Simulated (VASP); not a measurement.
# Sb (Antimony): structure and properties in VASP, part 2 of 4

How well does PBEsol reproduce what experiment finds for Sb (Antimony)? The cell is relaxed first, and properties follow on it. Left out of this account: 1 further run (relaxation: it shows nothing beyond the runs told). The start is a cell from a database of measured crystal structures.

VASP 6.6.1; PBEsol; plane waves and PAW (Sb).

Still holding for the runs below: The k-mesh is coarse for a metal.

So far. Step 2 (Relaxing cell and atoms (PBEsol)): It ends with a largest force of 0.001 eV/Å and a pressure of -0.03 GPa. The volume lies +0.0 % from that of the database's start.

### 3. Density, ELF and potential (PBEsol)

A single point on the relaxed cell gives a clean self-consistent state, with density, ELF and potential written out.

Contents of INCAR:

```
SYSTEM = Sb
PREC = Accurate
ENCUT = 400
EDIFF = 1E-06
NELM = 100
ISMEAR = 0
SIGMA = 0.05
LREAL = .FALSE.
ALGO = Normal
GGA = PS
NBANDS = 11
LORBIT = 11
LWAVE = .FALSE.
LCHARG = .TRUE.
ISIF = 2
LELF = .TRUE.
LVHAR = .TRUE.
```

Contents of POSCAR:

```
Sb
1.0
    2.1624488920      1.2484904499      3.7310398501
   -2.1624488920      1.2484904499      3.7310398501
    0.0000000000     -2.4969808999      3.7310398501
Sb
2
Direct
    0.2341336489      0.2341336489      0.2341336489
    0.7658663511      0.7658663511      0.7658663511
```

Contents of KPOINTS:

```
Automatic mesh
0
Gamma
6 6 6
0 0 0
```

PAW data sets: Sb (PBE family, release 64).

Launch:

```console
mpirun -np 2 vasp_std
```

The log of the run:

```text
[banner, memory and clock lines left out]
running    2 mpi-ranks, on    1 nodes
 distrk:  each k-point on    2 cores,    1 groups
 distr:  one band on    1 cores,    2 groups

 POSCAR found type information on POSCAR Sb
 POSCAR found :  1 types and       2 ions
 [... a notice as in an earlier step ...]

 LDA part: xc-table for (Slater+PW92), standard interpolation
|                                                                             |
|           W    W    AA    RRRRR   N    N  II  N    N   GGGG   !!!           |
|           W    W   A  A   R    R  NN   N  II  NN   N  G    G  !!!           |
|           W    W  A    A  R    R  N N  N  II  N N  N  G       !!!           |
|           W WW W  AAAAAA  RRRRR   N  N N  II  N  N N  G  GGG   !            |
|           WW  WW  A    A  R   R   N   NN  II  N   NN  G    G                |
|           W    W  A    A  R    R  N    N  II  N    N   GGGG   !!!           |
|                                                                             |
|     The number of bands has been changed from the values supplied in        |
|     The orbitals not found in the WAVECAR file will be initialized with     |
|     random numbers, which is usually adequate. For correlated               |
|     calculations, however, you should redo the groundstate calculation.     |
|     I found NBANDS = 11. Now, NBANDS = 12.                                  |
|                                                                             |

 POSCAR, INCAR and KPOINTS ok, starting setup
 FFT: planning ... GRIDC
 FFT: planning ... GRID_SOFT
 FFT: planning ... GRID
 WAVECAR not read
 entering main loop
       N       E                     dE             d eps       ncg     rms          rms(c)
DAV:   1     0.278934917214E+02    0.27893E+02   -0.30851E+03   768   0.530E+02
DAV:   2    -0.766946512821E+01   -0.35563E+02   -0.34116E+02  1064   0.949E+01
DAV:   3    -0.913369053079E+01   -0.14642E+01   -0.14571E+01   908   0.221E+01
DAV:   4    -0.914566740623E+01   -0.11977E-01   -0.11976E-01   908   0.248E+00
DAV:   5    -0.914581832929E+01   -0.15092E-03   -0.15092E-03   928   0.292E-01    0.288E+00
DAV:   6    -0.913580332800E+01    0.10015E-01   -0.21373E-03   924   0.264E-01    0.172E+00
DAV:   7    -0.912976090791E+01    0.60424E-02   -0.53180E-03   892   0.409E-01    0.543E-02
DAV:   8    -0.912980687159E+01   -0.45964E-04   -0.13850E-04   916   0.766E-02    0.122E-02
DAV:   9    -0.912981215699E+01   -0.52854E-05   -0.63391E-06   932   0.160E-02    0.406E-03
DAV:  10    -0.912981171469E+01    0.44230E-06   -0.35980E-07   572   0.357E-03
   1 F= -.91298117E+01 E0= -.91293379E+01  d E =-.947666E-03
```

Elapsed: 4.2 s, on 2 MPI ranks of Intel Xeon 6975P-C (Granite Rapids), shared host; peak memory 0.26 GiB; 7.2 s of CPU time.

From OUTCAR (step 3):

```text
  LATTYP: Found a trigonal (rhomboedric) cell.
 ALAT       =     4.4894957375
 COS(alpha) =     0.5359908202

The static configuration has the point symmetry D_3d.

 Found     32 irreducible k-points:

   k-points           NKPTS =     32   k-points in BZ     NKDIM =     32   number of bands    NBANDS=     12

   ENCUT  =  400.0 eV  29.40 Ry    5.42 a.u.   7.32  7.32  7.32*2*pi/ulx,y,z

   NELECT =      10.0000    total number of electrons

 E-fermi :   7.1492

 k-point     1 :       0.0000    0.0000    0.0000
  band No.  band energies     occupation
      1      -5.5884      2.00000
      2       2.3159      2.00000
      3       5.1251      2.00000
      4       5.3139      2.00000
      5       5.3139      2.00000
      6       9.2500      0.00000
      7       9.8406      0.00000
      8       9.8406      0.00000
      9      12.1268      0.00000
     10      12.1268      0.00000
    ...

 k-point     2 :       0.1667   -0.0000    0.0000
  band No.  band energies     occupation
      1      -5.2835      2.00000
      2       1.1278      2.00000
      3       5.1593      2.00000
      4       5.2631      2.00000
      5       5.7815      2.00000
      6       8.9091      0.00000
      7       9.1149      0.00000
      8       9.1444      0.00000
      9      11.6000      0.00000
     10      12.1596      0.00000
    ...

  Total       -0.0147262     -0.0147262     -0.0034637      0.0000000      0.0000000      0.0000000
  in kB       -0.3903808     -0.3903808     -0.0918202      0.0000000      0.0000000      0.0000000
  external PRESSURE =      -0.2908606 kB  Pullay stress =       0.0000000 kB

 POSITION                                       TOTAL-FORCE (eV/Angst)
 -----------------------------------------------------------------------------------
      0.00000     -0.00000      2.62069         0.000000     -0.000000      0.000793
      0.00000     -0.00000      8.57243         0.000000      0.000000     -0.000793
 -----------------------------------------------------------------------------------
    total drift:                                0.000000     -0.000000     -0.000000

  FREE ENERGIE OF THE ION-ELECTRON SYSTEM (eV)
  ---------------------------------------------------
  free  energy   TOTEN  =        -9.1298117147 eV

  energy  without entropy=       -9.1288640484  energy(sigma->0) =       -9.12933788

[... 4 parts as in an earlier step ...]

[... 7 further parts left out ...]
```

This step gave:

* SCF cycles: 10
* bands: 12
* pressure: -0.02909 GPa

Valence electrons inside each PAW sphere by angular momentum. Sphere charges, by row:

| atom | s (e) | p (e) | d (e) | tot (e) |
| --- | --- | --- | --- | --- |
| Sb1 | 1.218 | 1.143 | 0.035 | 2.395 |
| Sb2 | 1.218 | 1.143 | 0.035 | 2.395 |

Valence density in the ac plane of the conventional cell at fractional y = 0.000, with atoms of Sb within 0.2 Å of it. It is the smooth field of the valence electrons, not physical close to the nuclei.

Values in e/Å³, 24 rows by 14 columns, each cell a mean:
```
 0.03  0.03  0.04  0.06  0.09  0.13  0.16  0.17  0.15  0.11  0.08  0.05  0.04  0.03
 0.06  0.07  0.07  0.09  0.12  0.16  0.19  0.20  0.18  0.14  0.11  0.08  0.07  0.06
 0.17  0.16  0.15  0.15  0.16  0.18  0.20  0.20  0.19  0.17  0.16  0.15  0.16  0.16
 0.32  0.32  0.29  0.24  0.20  0.18  0.17  0.16  0.17  0.18  0.22  0.27  0.31  0.32
 0.06  0.21  0.35  0.32  0.22  0.15  0.12  0.11  0.13  0.18  0.27  0.36  0.31  0.13
-0.27  0.03  0.32  0.33  0.21  0.12  0.08  0.07  0.09  0.15  0.27  0.36  0.21 -0.14
 0.14  0.27  0.36  0.29  0.17  0.10  0.07  0.06  0.08  0.12  0.22  0.34  0.34  0.20
 0.36  0.34  0.27  0.19  0.12  0.09  0.08  0.08  0.08  0.10  0.15  0.22  0.31  0.35
 0.16  0.15  0.13  0.11  0.11  0.12  0.13  0.13  0.12  0.11  0.11  0.12  0.14  0.16
 0.06  0.06  0.07  0.09  0.12  0.16  0.20  0.21  0.18  0.14  0.10  0.08  0.06  0.06
 0.03  0.04  0.05  0.09  0.14  0.21  0.26  0.28  0.24  0.18  0.11  0.07  0.05  0.04
 0.03  0.03  0.05  0.09  0.15  0.23  0.30  0.32  0.27  0.19  0.12  0.07  0.04  0.03
 0.03  0.03  0.05  0.09  0.15  0.23  0.29  0.31  0.27  0.19  0.12  0.07  0.04  0.03
 0.04  0.04  0.06  0.09  0.13  0.19  0.24  0.26  0.22  0.17  0.11  0.07  0.05  0.04
 0.09  0.08  0.08  0.09  0.11  0.14  0.17  0.18  0.16  0.13  0.10  0.09  0.08  0.08
 0.23  0.21  0.17  0.13  0.11  0.10  0.11  0.11  0.10  0.10  0.12  0.15  0.19  0.22
 0.36  0.37  0.33  0.22  0.14  0.09  0.07  0.07  0.08  0.11  0.17  0.27  0.36  0.37
-0.06  0.16  0.35  0.31  0.19  0.10  0.07  0.06  0.08  0.13  0.24  0.35  0.29  0.04
-0.23  0.05  0.32  0.33  0.22  0.13  0.09  0.08  0.11  0.16  0.27  0.36  0.22 -0.11
 0.22  0.30  0.36  0.30  0.22  0.16  0.13  0.13  0.14  0.18  0.25  0.34  0.35  0.26
 0.28  0.27  0.24  0.21  0.19  0.18  0.18  0.18  0.18  0.18  0.19  0.22  0.25  0.27
 0.12  0.12  0.12  0.13  0.15  0.17  0.20  0.20  0.19  0.16  0.14  0.12  0.12  0.12
 0.05  0.05  0.06  0.08  0.11  0.15  0.18  0.19  0.17  0.13  0.09  0.07  0.05  0.05
 0.03  0.03  0.04  0.06  0.09  0.12  0.15  0.16  0.14  0.11  0.07  0.05  0.03  0.03
```
Columns run along a (4.3 Å), rows up along c (11.2 Å), edges of the conventional cell, whose origin can differ from the input's. Atoms in or near the plane, at fractional coordinates: Sb at (0.00, 0.23), Sb at (0.00, 0.77).

Electrostatic potential energy in the ac plane of the conventional cell at fractional y = 0.000, with atoms of Sb within 0.2 Å of it. With pseudopotentials it is smooth inside the atoms' cores, unlike the true potential.

Ten even steps from '0' (-83 eV) to '9' (3 eV), each cell a mean:
```
99999999999999
99999999999999
99999999999999
67899999999976
01489999999630
00279999998510
02589999999731
67899999999987
99999999999999
99999999999999
99999999999999
99999999999999
99999999999999
99999999999999
99999999999999
99999999999999
45799999999864
00489999998620
00379999998510
13689999999742
88999999999988
99999999999999
99999999999999
99999999999999
```
Columns run along a (4.3 Å; values clipped at the 3rd and 97th percentile), rows up along c (11.2 Å), edges of the conventional cell, whose origin can differ from the input's. Atoms in or near the plane, at fractional coordinates: Sb at (0.00, 0.23), Sb at (0.00, 0.77).

ELF in the ac plane of the conventional cell at fractional y = 0.000, with atoms of Sb within 0.2 Å of it. It is the smooth field of the valence electrons, not physical close to the nuclei.

Ten even steps from '0' (0.03) to '9' (0.87), each cell a mean:
```
00012455431000
11224566653211
55555667665555
88776655566788
78887533457888
78987311258987
99986210147999
99863222225799
76432355432356
11123677653111
00024688763100
00125788764100
00025788763100
00124678753100
33223567642223
88642344323578
99974211136899
89986310147998
78987422358987
88886544467888
77766666666677
43345677654333
00123566542110
00012344421000
```
Columns run along a (4.3 Å), rows up along c (11.2 Å), edges of the conventional cell, whose origin can differ from the input's. Atoms in or near the plane, at fractional coordinates: Sb at (0.00, 0.23), Sb at (0.00, 0.77).

In this run the pressure is -0.03 GPa, small enough to go on.

### 4. Band structure (PBEsol)

The mesh alone shows little of the dispersion and can miss band extrema, so KPOINTS_OPT adds a path through the symmetry points after the self-consistent cycle.

Contents of INCAR:

```
SYSTEM = Sb
PREC = Accurate
ENCUT = 400
EDIFF = 1E-06
NELM = 100
ISMEAR = 0
SIGMA = 0.05
LREAL = .FALSE.
ALGO = Normal
GGA = PS
NBANDS = 17
LORBIT = 11
LWAVE = .FALSE.
LCHARG = .FALSE.
KPAR = 2
```

POSCAR is that of step 3.

KPOINTS is that of step 3.

Contents of KPOINTS_OPT:

```
Line mode
16
Line-mode
Reciprocal
  0.00000000   0.00000000   0.00000000 GAMMA
  0.50000000   0.00000000   0.00000000 L

  0.50000000   0.00000000   0.00000000 L
  0.50000000   0.24131488  -0.24131488 B1

  0.75868512   0.50000000   0.24131488 B
  0.50000000   0.50000000   0.50000000 Z

  0.50000000   0.50000000   0.50000000 Z
  0.00000000   0.00000000   0.00000000 GAMMA

  0.00000000   0.00000000   0.00000000 GAMMA
  0.37065744   0.00000000  -0.37065744 X

  0.62934256   0.37065744   0.00000000 Q
  0.50000000   0.50000000   0.00000000 F

  0.50000000   0.50000000   0.00000000 F
  0.62934256   0.62934256   0.24131488 P1

  0.62934256   0.62934256   0.24131488 P1
  0.50000000   0.50000000   0.50000000 Z

  0.50000000   0.00000000   0.00000000 L
  0.75868512   0.37065744   0.37065744 P
```

Launch:

```console
mpirun -np 2 vasp_std
```

The log of the run:

```text
[banner, memory and clock lines left out]
running    2 mpi-ranks, on    1 nodes
 distrk:  each k-point on    1 cores,    2 groups
 distr:  one band on    1 cores,    1 groups

 POSCAR found type information on POSCAR Sb
 POSCAR found :  1 types and       2 ions
 [... a notice as in an earlier step ...]

 LDA part: xc-table for (Slater+PW92), standard interpolation
 POSCAR, INCAR and KPOINTS ok, starting setup
 FFT: planning ... GRIDC
 FFT: planning ... GRID_SOFT
 FFT: planning ... GRID
 WAVECAR not read
 entering main loop
       N       E                     dE             d eps       ncg     rms          rms(c)
DAV:   1     0.252042164706E+02    0.25204E+02   -0.29226E+03  1088   0.377E+02
DAV:   2    -0.774328178141E+01   -0.32947E+02   -0.31712E+02  1435   0.779E+01
DAV:   3    -0.913470561369E+01   -0.13914E+01   -0.13857E+01  1348   0.165E+01
DAV:   4    -0.914568032225E+01   -0.10975E-01   -0.10973E-01  1352   0.180E+00
DAV:   5    -0.914581876389E+01   -0.13844E-03   -0.13844E-03  1445   0.207E-01    0.288E+00
DAV:   6    -0.913580270274E+01    0.10016E-01   -0.19090E-03  1352   0.186E-01    0.172E+00
DAV:   7    -0.912975874151E+01    0.60440E-02   -0.48316E-03  1266   0.289E-01    0.546E-02
DAV:   8    -0.912980658102E+01   -0.47840E-04   -0.15033E-04  1294   0.573E-02    0.121E-02
DAV:   9    -0.912981226662E+01   -0.56856E-05   -0.57571E-06  1389   0.113E-02    0.451E-03
DAV:  10    -0.912981177277E+01    0.49385E-06   -0.26866E-07   994   0.239E-03
   1 F= -.91298118E+01 E0= -.91293380E+01  d E =-.947641E-03
 Start KPOINTS_OPT (optional k-point list driver)
k-point batch [1-32\144]
       N       E                     dE             ncg
DAV:   1     0.178865778624E+04   -0.43785E+04     1088
DAV:   2     0.693559664534E+03   -0.10951E+04     1490
DAV:   3     0.642142343555E+03   -0.51417E+02     1268
DAV:   4     0.641765978217E+03   -0.37637E+00     1454
DAV:   5     0.641761529589E+03   -0.44486E-02     1444
DAV:   6     0.641761453243E+03   -0.76346E-04     1373
DAV:   7     0.641761451811E+03   -0.14318E-05     1215
DAV:   8     0.641761451686E+03   -0.12528E-06      995
[...]
k-point batch [129-144\144]
       N       E                     dE             ncg
DAV:   1     0.493634258961E+04   -0.33036E+04      544
DAV:   2     0.443050877487E+04   -0.50583E+03      746
DAV:   3     0.441041111919E+04   -0.20098E+02      665
DAV:   4     0.441024998224E+04   -0.16114E+00      709
DAV:   5     0.441024785830E+04   -0.21239E-02      717
DAV:   6     0.441024781855E+04   -0.39751E-04      699
DAV:   7     0.441024781772E+04   -0.82676E-06      613
```

The job ended after 16 s (2 MPI ranks; peak memory 0.35 GiB).

Parts of OUTCAR (step 4):

```text
The static configuration has the point symmetry D_3d.

 Found     32 irreducible k-points:

   k-points           NKPTS =     32   k-points in BZ     NKDIM =     32   number of bands    NBANDS=     17

   NELECT =      10.0000    total number of electrons

 E-fermi :   7.1492

 k-point     2 :       0.1667   -0.0000    0.0000
  band No.  band energies     occupation
      1      -5.2836      2.00000
      2       1.1278      2.00000
      3       5.1592      2.00000
      4       5.2630      2.00000
      5       5.7814      2.00000
      6       8.9091      0.00000
      7       9.1148      0.00000
      8       9.1444      0.00000
      9      11.6000      0.00000
     10      12.1595      0.00000
    ...

 k-point     3 :       0.3333    0.0000    0.0000
  band No.  band energies     occupation
      1      -4.3870      2.00000
      2      -0.9229      2.00000
      3       5.2217      2.00000
      4       5.2549      2.00000
      5       6.3034      2.00000
      6       7.7831      0.00000
      7       7.8958      0.00000
      8       8.0310      0.00000
      9      12.7626      0.00000
     10      13.5319      0.00000
    ...

  Total       -0.0142380     -0.0142380     -0.0030764      0.0000000      0.0000000      0.0000000
  in kB       -0.3774408     -0.3774408     -0.0815531      0.0000000      0.0000000      0.0000000
  external PRESSURE =      -0.2788115 kB  Pullay stress =       0.0000000 kB

 POSITION                                       TOTAL-FORCE (eV/Angst)
 -----------------------------------------------------------------------------------
      0.00000     -0.00000      2.62069         0.000000     -0.000000      0.000769
      0.00000     -0.00000      8.57243         0.000000      0.000000     -0.000769
 -----------------------------------------------------------------------------------
    total drift:                                0.000000     -0.000000     -0.000000

  FREE ENERGIE OF THE ION-ELECTRON SYSTEM (eV)
  ---------------------------------------------------
  free  energy   TOTEN  =        -9.1298117728 eV

  energy  without entropy=       -9.1288641322  energy(sigma->0) =       -9.12933795

[... 9 parts as in an earlier step ...]

[... 4 further parts left out ...]
```

Spin-orbit coupling is off here; with elements this heavy it splits and shifts levels by tenths of an eV or more.

Numbers from this step:

```yaml
bands: 17
pressure: -0.02788 GPa
```

Electronic bands along the path, in eV, zero at the Fermi level; # counts the bands kept:

| point | #1 | #2 | #3 | #4 | #5 | #6 | #7 | #8 |
| --- | --- | --- | --- | --- | --- | --- | --- | --- |
| Γ | -4.83 | -2.02 | -1.84 | -1.84 | 2.10 | 2.69 | 2.69 | 4.98 |
| 0.47 of the way | -6.83 | -1.97 | -1.91 | -1.13 | 1.33 | 1.47 | 1.52 | 4.72 |
| L | -9.68 | -1.91 | -1.76 | -0.32 | -0.27 | 0.16 | 0.40 | 7.58 |
| 0.53 of the way | -9.57 | -4.32 | -3.20 | -1.35 | 0.38 | 3.20 | 3.67 | 5.95 |
| B1 | -9.07 | -5.02 | -4.90 | -0.70 | 0.62 | 4.52 | 4.58 | 6.00 |
| jump to B | -9.07 | -5.02 | -4.90 | -0.70 | 0.62 | 4.52 | 4.58 | 6.00 |
| 0.47 of the way | -8.80 | -4.31 | -3.52 | -0.39 | 0.20 | 3.52 | 4.02 | 5.51 |
| Z | -9.04 | -1.33 | -1.33 | -0.57 | 0.03 | 0.03 | 1.00 | 7.00 |
| 0.47 of the way | -7.24 | -1.67 | -1.67 | -0.87 | 1.12 | 1.12 | 1.56 | 5.00 |
| Γ | -4.83 | -2.02 | -1.84 | -1.84 | 2.10 | 2.69 | 2.69 | 4.98 |
| 0.47 of the way | -7.23 | -3.29 | -1.18 | -0.96 | 0.43 | 0.71 | 3.32 | 4.25 |
| X | -9.13 | -5.35 | -3.19 | -2.95 | 2.78 | 3.22 | 4.01 | 5.92 |
| jump to Q | -9.13 | -5.35 | -3.19 | -2.95 | 2.78 | 3.22 | 4.01 | 5.92 |
| 0.47 of the way | -8.36 | -5.52 | -3.60 | -3.45 | 2.11 | 4.30 | 4.54 | 6.62 |
| F | -8.00 | -5.50 | -3.76 | -3.71 | 1.47 | 4.93 | 5.44 | 6.93 |
| 0.53 of the way | -8.28 | -5.52 | -3.58 | -3.40 | 1.84 | 4.24 | 5.00 | 6.64 |
| P1 | -8.76 | -5.39 | -3.25 | -2.77 | 2.47 | 3.14 | 4.49 | 6.02 |
| 0.53 of the way | -8.88 | -3.82 | -2.31 | -1.47 | 1.38 | 1.69 | 3.52 | 5.60 |
| Z | -9.04 | -1.33 | -1.33 | -0.57 | 0.03 | 0.03 | 1.00 | 7.00 |
| jump to L | -9.68 | -1.91 | -1.76 | -0.32 | -0.27 | 0.16 | 0.40 | 7.58 |
| 0.47 of the way | -9.46 | -3.72 | -2.50 | -1.70 | 1.36 | 1.41 | 2.72 | 5.57 |
| P | -8.76 | -5.39 | -3.25 | -2.77 | 2.47 | 3.14 | 4.49 | 6.02 |

There is no gap at this level.

(Continued in part 3 of 4.)

[Lines on the potential files, build, host, timing and source positions are cut from VASP's logs without a mark.]

[Logs are printed without paths, hosts, clocks, repeated set-up lines and the standing remarks that a program may print on its own settings, such as how far it seeks lower states.]

[Hosts, paths, dates, database ids (printed as entryN), source tags and the programs' standing remarks are cut or masked in the printed files.]

[A measured line is paired with the nearest computed mode of its activity, which favours agreement.]

[In band tables of VASP the shares of atoms and orbitals are scaled to a sum of 1 inside the atoms' spheres.]
